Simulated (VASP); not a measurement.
A convergence study with VASP on SnSe (space group Fm-3m): a few settings are varied, all else stays as given below, so the limit is that of these other settings.

```yaml
crystal:
  lattice:
    - [0.00000, 3.01044, 3.01044]
    - [3.01044, 0.00000, 3.01044]
    - [3.01044, 3.01044, 0.00000]
  atoms:
    - { symbol: Sn, position: [0.00000, 0.00000, 0.00000] }
    - { symbol: Se, position: [0.50000, 0.50000, 0.50000] }
```

Method: PBE GGA, VASP's PBE PAW potentials (set 64) (plane waves; VASP 6.6.1). The last row used: 550 eV cut-off, 15×15×15 Γ-centred mesh, second-order Methfessel-Paxton smearing of 0.40 eV, potentials Sn_d Se.

```tsv
setting	E (eV/atom)	pressure (GPa)	irreducible k-points
ISMEAR = -1, SIGMA = 0.01, 4×4×4 mesh	-4.1329	-0.45	8
ISMEAR = -1, SIGMA = 0.2, 4×4×4 mesh	-4.1299	-0.12	8
ISMEAR = 0, SIGMA = 0.01, 4×4×4 mesh	-4.1329	-0.45	8
ISMEAR = 0, SIGMA = 0.2, 4×4×4 mesh	-4.1326	-0.41	8
ISMEAR = 1, SIGMA = 0.01, 4×4×4 mesh	-4.1329	-0.45	8
ISMEAR = 1, SIGMA = 0.2, 4×4×4 mesh	-4.1328	-0.45	8
ISMEAR = 2, SIGMA = 0.01, 4×4×4 mesh	-4.1329	-0.45	8
ISMEAR = 2, SIGMA = 0.2, 4×4×4 mesh	-4.1326	-0.44	8
ISMEAR = -1, SIGMA = 0.05, 9×9×9 mesh	-4.1071	1.02	35
ISMEAR = -1, SIGMA = 0.2, 9×9×9 mesh	-4.1030	0.94	35
ISMEAR = 0, SIGMA = 0.05, 9×9×9 mesh	-4.1071	1.02	35
ISMEAR = 0, SIGMA = 0.2, 9×9×9 mesh	-4.1070	1.01	35
ISMEAR = 1, SIGMA = 0.05, 9×9×9 mesh	-4.1071	1.01	35
ISMEAR = 1, SIGMA = 0.2, 9×9×9 mesh	-4.1070	1.01	35
ISMEAR = 2, SIGMA = 0.05, 9×9×9 mesh	-4.1071	1.01	35
ISMEAR = 2, SIGMA = 0.2, 9×9×9 mesh	-4.1070	1.01	35
ISMEAR = -1, SIGMA = 0.05, 15×15×15 mesh	-4.1053	1.06	120
ISMEAR = -1, SIGMA = 0.4, 15×15×15 mesh	-4.0802	0.94	120
ISMEAR = 0, SIGMA = 0.05, 15×15×15 mesh	-4.1053	1.07	120
ISMEAR = 0, SIGMA = 0.4, 15×15×15 mesh	-4.1039	1.00	120
ISMEAR = 1, SIGMA = 0.05, 15×15×15 mesh	-4.1053	1.06	120
ISMEAR = 1, SIGMA = 0.4, 15×15×15 mesh	-4.1055	1.06	120
ISMEAR = 2, SIGMA = 0.05, 15×15×15 mesh	-4.1053	1.06	120
ISMEAR = 2, SIGMA = 0.4, 15×15×15 mesh	-4.1052	1.07	120
```

Left out are rungs that failed or repeat a setting and relaxations that didn't move; long series are thinned to 24 rows.

The structure comes from a computed database's SnSe entry (Fm-3m); how it stands against other phases isn't given here. The cell was not relaxed at this level.
